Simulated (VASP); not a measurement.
Calculation: PBE GGA, VASP's PBE PAW potentials (set 64) (plane waves; VASP 6.6.1).

The input files of a VASP run:

INCAR:
```
SYSTEM = Eu
PREC = Accurate; ENCUT = 480; LREAL = F
LASPH = T
EDIFF = 1E-7; NELM = 100; ALGO = Normal
LMAXMIX = 6
ISMEAR = 1; SIGMA = 0.1
GGA = PE
ISIF = 2
LWAVE = F; LCHARG = F
```

File POSCAR:
```
Eu
1
   -2.2276439632     2.2053675236     2.2276439632
    2.2276439632    -2.2053675236     2.2276439632
    2.2276439632     2.2053675236    -2.2276439632
Eu
1
Direct
  0.0000000000   0.0000000000   0.0000000000
```

KPOINTS:
```
Automatic mesh
0
Gamma
10 10 10
0 0 0
```

POTCAR, in this order: Eu_2 (PBE.64 set). Program: vasp_std.

The resulting files:

### OUTCAR
```
 ion  position               nearest neighbor table
   1  0.000  0.000  0.000-
  LATTYP: Found a body centered tetragonal cell.
 ALAT       =     4.4552879264
 C/A-ratio  =     0.9900000000
 Subroutine PRICEL returns:
 Original cell was already a primitive cell.
 Subroutine GETGRP returns: Found 16 space group operations
The static configuration has the point symmetry D_4h.
The dynamic configuration has the point symmetry D_4h.
 Subroutine INISYM returns: Found 16 space group operations
 Subroutine IBZKPT returns following result:
 Found    102 irreducible k-points:

 Following reciprocal coordinates:
            Coordinates               Weight
  0.000000  0.000000  0.000000      1.000000
  0.100000 -0.000000  0.000000      8.000000
  0.200000 -0.000000  0.000000      8.000000
  0.300000  0.000000  0.000000      8.000000
  0.400000  0.000000 -0.000000      8.000000
  0.500000  0.000000  0.000000      4.000000
  0.000000  0.100000  0.000000      4.000000
  0.100000  0.100000  0.000000     16.000000
  0.200000  0.100000  0.000000     16.000000
  0.300000  0.100000  0.000000     16.000000
  0.400000  0.100000  0.000000     16.000000
  0.500000  0.100000  0.000000     16.000000
 -0.400000  0.100000  0.000000     16.000000
 -0.300000  0.100000  0.000000     16.000000
 -0.200000  0.100000 -0.000000      8.000000
  0.000000  0.200000  0.000000      4.000000
  0.100000  0.200000  0.000000     16.000000
  0.200000  0.200000  0.000000     16.000000
  0.300000  0.200000  0.000000     16.000000
  0.400000  0.200000  0.000000     16.000000
  0.500000  0.200000  0.000000     16.000000
 -0.400000  0.200000 -0.000000      8.000000
  0.000000  0.300000  0.000000      4.000000
  0.100000  0.300000  0.000000     16.000000
...
```

OSZICAR:
```
       N       E                     dE             d eps       ncg     rms          rms(c)
DAV:   1     0.906356084363E+01    0.90636E+01   -0.36808E+03  1672   0.775E+02
DAV:   2    -0.166378926646E+01   -0.10727E+02   -0.10647E+02  2400   0.109E+02
DAV:   3    -0.183736299377E+01   -0.17357E+00   -0.16176E+00  2112   0.951E+00
DAV:   4    -0.183940206929E+01   -0.20391E-02   -0.20390E-02  2704   0.146E+00
DAV:   5    -0.183940864682E+01   -0.65775E-05   -0.65774E-05  2152   0.610E-02    0.691E+00
DAV:   6    -0.185245300365E+01   -0.13044E-01   -0.15297E-03  2544   0.438E-01    0.412E+00
DAV:   7    -0.185993331593E+01   -0.74803E-02   -0.36769E-03  2400   0.640E-01    0.565E-02
DAV:   8    -0.185995444758E+01   -0.21132E-04   -0.12193E-04  2776   0.912E-02    0.190E-02
DAV:   9    -0.185995994220E+01   -0.54946E-05   -0.77867E-06  2592   0.240E-02    0.590E-03
DAV:  10    -0.185995976373E+01    0.17847E-06   -0.13351E-06  2480   0.906E-03    0.180E-03
DAV:  11    -0.185995983402E+01   -0.70297E-07   -0.24446E-08  1440   0.141E-03
   1 F= -.18599598E+01 E0= -.18599672E+01  d E =0.219975E-04
```

**OUTCAR**
```
------------------------ aborting loop because EDIFF is reached ----------------------------------------
  FORCE on cell =-STRESS in cart. coord.  units (eV):
  Direction    XX          YY          ZZ          XY          YZ          ZX
  --------------------------------------------------------------------------------------
  Total        0.0290576      0.0553493      0.0290576      0.0000000      0.0000000      0.0000000
  in kB        1.0635009      2.0257692      1.0635009      0.0000000      0.0000000      0.0000000
  external PRESSURE =       1.3842570 kB  Pullay stress =       0.0000000 kB
  volume of cell :       43.78
      direct lattice vectors                 reciprocal lattice vectors
    -2.227643963  2.205367524  2.227643963     0.000000000  0.226719581  0.224452385
     2.227643963 -2.205367524  2.227643963     0.224452385  0.000000000  0.224452385
     2.227643963  2.205367524 -2.227643963     0.224452385  0.226719581  0.000000000
 POSITION                                       TOTAL-FORCE (eV/Angst)
 -----------------------------------------------------------------------------------
      0.00000      0.00000      0.00000         0.000000      0.000000     -0.000000
 -----------------------------------------------------------------------------------
    total drift:                                0.000000     -0.000000      0.000000
  FREE ENERGIE OF THE ION-ELECTRON SYSTEM (eV)
  ---------------------------------------------------
  free  energy   TOTEN  =        -1.8599598340 eV

  energy  without entropy=       -1.8599818315  energy(sigma->0) =       -1.85996717
```
(Selected blocks of OUTCAR.)

### OUTCAR
```
 val. band max:        1.7628857851   @ k =   0.5000   0.5000   0.3000

 cond. band min:       1.7773739391   @ k =   0.2000   0.2000   0.2000


 Fermi energy:         1.7682731949

 k-point     1 :       0.0000    0.0000    0.0000
  band No.  band energies     occupation
      1     -16.8412      2.00000
      2     -16.8412      2.00000
      3     -16.8407      2.00000
      4      -2.0578      2.00000
      5       4.2663      0.00000
      6       4.3413      0.00000
      7       4.3413      0.00000
      8       5.9711      0.00000

 k-point     2 :       0.1000   -0.0000    0.0000
  band No.  band energies     occupation
      1     -16.8871      2.00000
      2     -16.8557      2.00000
      3     -16.8413      2.00000
      4      -1.8293      2.00000
      5       4.1106      0.00000
      6       4.2156      0.00000
      7       4.5361      0.00000
      8       5.7746      0.00000

 k-point     3 :       0.2000   -0.0000    0.0000
  band No.  band energies     occupation
      1     -17.0052      2.00000
      2     -16.8933      2.00000
      3     -16.8422      2.00000
      4      -1.1968      2.00000
      5       3.6867     -0.00000
      6       3.6987     -0.00000
      7       5.2074      0.00000
      8       5.6634      0.00000

 k-point     4 :       0.3000    0.0000    0.0000
  band No.  band energies     occupation
      1     -17.1457      2.00000
      2     -16.9392      2.00000
      3     -16.8433      2.00000
      4      -0.3366      2.00000
      5       3.1068     -0.00000
      6       3.2561     -0.00000
      7       5.8834      0.00000
      8       6.2028      0.00000

 k-point     5 :       0.4000    0.0000   -0.0000
  band No.  band energies     occupation
      1     -17.2554      2.00000
      2     -16.9759      2.00000
      3     -16.8442      2.00000
      4       0.3902      2.00000
      5       2.9011     -0.00000
      6       2.9582     -0.00000
      7       6.0136      0.00000
...
```

The 4f electrons are frozen in the core of the lanthanide potential, so 4f levels, which can set the real gap, and their magnetism are missing.

The compound is Eu in the bcc structure. This cell was strained or had an atom moved on purpose.
